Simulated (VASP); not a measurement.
Calculation: PBE GGA, VASP's PBE PAW potentials (set 64) (plane waves; VASP 6.6.1).

VASP input:

**INCAR**
```
SYSTEM = TiN
PREC = Accurate
ENCUT = 520
EDIFF = 1E-7
NELM = 100
ALGO = Normal
LREAL = .FALSE.
LASPH = .TRUE.
ISMEAR = -5
GGA = PE
LMAXMIX = 4
LWAVE = .FALSE.
LCHARG = .TRUE.
LORBIT = 11
NEDOS = 601
ISIF = 2
```

KPOINTS:
```
Automatic mesh
0
Gamma
17 17 17
```

File POSCAR:
```
TiN
1
   -0.0000000000     2.1243941029     2.1243941029
    2.1243941029    -0.0000000000     2.1243941029
    2.1243941029     2.1243941029     0.0000000000
Ti N
1 1
Direct
  0.0000000000   0.0000000000   0.0000000000
  0.5000000000   0.5000000000   0.5000000000
```

POTCAR, in this order: Ti_sv N (PBE.64 set). Program: vasp_std.

Output

### OUTCAR
```
 ion  position               nearest neighbor table
   1  0.000  0.000  0.000-   2 2.12   2 2.12   2 2.12   2 2.12   2 2.12   2 2.12
   2  0.500  0.500  0.500-   1 2.12   1 2.12   1 2.12   1 2.12   1 2.12   1 2.12
  LATTYP: Found a face centered cubic cell.
 ALAT       =     4.2487882058
 Subroutine PRICEL returns:
 Original cell was already a primitive cell.
 Subroutine GETGRP returns: Found 48 space group operations
The static configuration has the point symmetry O_h .
The dynamic configuration has the point symmetry O_h .
 Subroutine INISYM returns: Found 48 space group operations
 Subroutine IBZKPT returns following result:
 Found    165 irreducible k-points:

 Following reciprocal coordinates:
            Coordinates               Weight
  0.000000  0.000000  0.000000      1.000000
  0.058824  0.000000  0.000000      8.000000
  0.117647  0.000000  0.000000      8.000000
  0.176471  0.000000  0.000000      8.000000
  0.235294  0.000000  0.000000      8.000000
  0.294118  0.000000  0.000000      8.000000
  0.352941  0.000000  0.000000      8.000000
  0.411765  0.000000  0.000000      8.000000
  0.470588  0.000000  0.000000      8.000000
  0.058824  0.058824  0.000000      6.000000
  0.117647  0.058824  0.000000     24.000000
  0.176471  0.058824  0.000000     24.000000
  0.235294  0.058824  0.000000     24.000000
  0.294118  0.058824  0.000000     24.000000
  0.352941  0.058824  0.000000     24.000000
  0.411765  0.058824  0.000000     24.000000
  0.470588  0.058824  0.000000     24.000000
 -0.470588  0.058824  0.000000     24.000000
 -0.411765  0.058824  0.000000     24.000000
 -0.352941  0.058824  0.000000     24.000000
 -0.294118  0.058824  0.000000     24.000000
 -0.235294  0.058824  0.000000     24.000000
 -0.176471  0.058824  0.000000     24.000000
 -0.117647  0.058824  0.000000     24.000000
...
```

File OSZICAR:
```
       N       E                     dE             d eps       ncg     rms          rms(c)
DAV:   1     0.143928869284E+03    0.14393E+03   -0.89504E+03  3968   0.169E+03
DAV:   2    -0.117557689992E+02   -0.15568E+03   -0.14921E+03  4164   0.420E+02
DAV:   3    -0.241809964314E+02   -0.12425E+02   -0.12184E+02  4840   0.117E+02
DAV:   4    -0.247970268480E+02   -0.61603E+00   -0.61374E+00  5440   0.250E+01
DAV:   5    -0.248146513330E+02   -0.17624E-01   -0.17623E-01  5132   0.364E+00    0.183E+01
DAV:   6    -0.199595668532E+02    0.48551E+01   -0.31895E+01  4868   0.712E+01    0.668E+00
DAV:   7    -0.196702339050E+02    0.28933E+00   -0.34472E+00  4656   0.237E+01    0.481E+00
DAV:   8    -0.197244256018E+02   -0.54192E-01   -0.10270E+00  4340   0.146E+01    0.334E+00
DAV:   9    -0.196429053733E+02    0.81520E-01   -0.21664E-01  4312   0.714E+00    0.111E+00
DAV:  10    -0.196386184486E+02    0.42869E-02   -0.71348E-02  4332   0.395E+00    0.506E-01
DAV:  11    -0.196372765758E+02    0.13419E-02   -0.68050E-03  4596   0.113E+00    0.139E-01
DAV:  12    -0.196371757811E+02    0.10079E-03   -0.10651E-03  5276   0.518E-01    0.411E-02
DAV:  13    -0.196371667384E+02    0.90428E-05   -0.16481E-04  5036   0.189E-01    0.148E-02
DAV:  14    -0.196371655445E+02    0.11938E-05   -0.79640E-06  4660   0.384E-02    0.274E-03
DAV:  15    -0.196371653121E+02    0.23247E-06   -0.99573E-07  5100   0.122E-02    0.153E-03
DAV:  16    -0.196371653364E+02   -0.24331E-07   -0.54991E-08  2236   0.281E-03
   1 F= -.19637165E+02 E0= -.19637165E+02  d E =0.000000E+00
```

**OUTCAR**
```
------------------------ aborting loop because EDIFF is reached ----------------------------------------
  FORCE on cell =-STRESS in cart. coord.  units (eV):
  Direction    XX          YY          ZZ          XY          YZ          ZX
  --------------------------------------------------------------------------------------
  Total        0.0069893      0.0069893      0.0069893      0.0000000     -0.0000000      0.0000000
  in kB        0.5839959      0.5839959      0.5839959      0.0000000     -0.0000000      0.0000000
  external PRESSURE =       0.5839959 kB  Pullay stress =       0.0000000 kB
  volume of cell :       19.17
      direct lattice vectors                 reciprocal lattice vectors
     0.000000000  2.124394103  2.124394103    -0.235361226  0.235361226  0.235361226
     2.124394103  0.000000000  2.124394103     0.235361226 -0.235361226  0.235361226
     2.124394103  2.124394103  0.000000000     0.235361226  0.235361226 -0.235361226
 POSITION                                       TOTAL-FORCE (eV/Angst)
 -----------------------------------------------------------------------------------
      0.00000      0.00000      0.00000        -0.000000      0.000000     -0.000000
      2.12439      2.12439      2.12439         0.000000     -0.000000      0.000000
 -----------------------------------------------------------------------------------
    total drift:                                0.000000     -0.000000     -0.000000
  FREE ENERGIE OF THE ION-ELECTRON SYSTEM (eV)
  ---------------------------------------------------
  free  energy   TOTEN  =       -19.6371653364 eV

  energy  without entropy=      -19.6371653364  energy(sigma->0) =      -19.63716534

 total charge

# of ion       s       p       d       tot
------------------------------------------
    1        2.182   6.225   1.965  10.372
    2        1.246   2.504   0.000   3.751
--------------------------------------------------
tot          3.428   8.730   1.965  14.123
```
(Selected blocks of OUTCAR.)

For a metal the tetrahedron method with Blöchl corrections gives inexact stress and forces.

The compound is TiN in the rock salt structure. It was relaxed first. The electron count is odd and the run is not spin-polarised, which forces a metal.
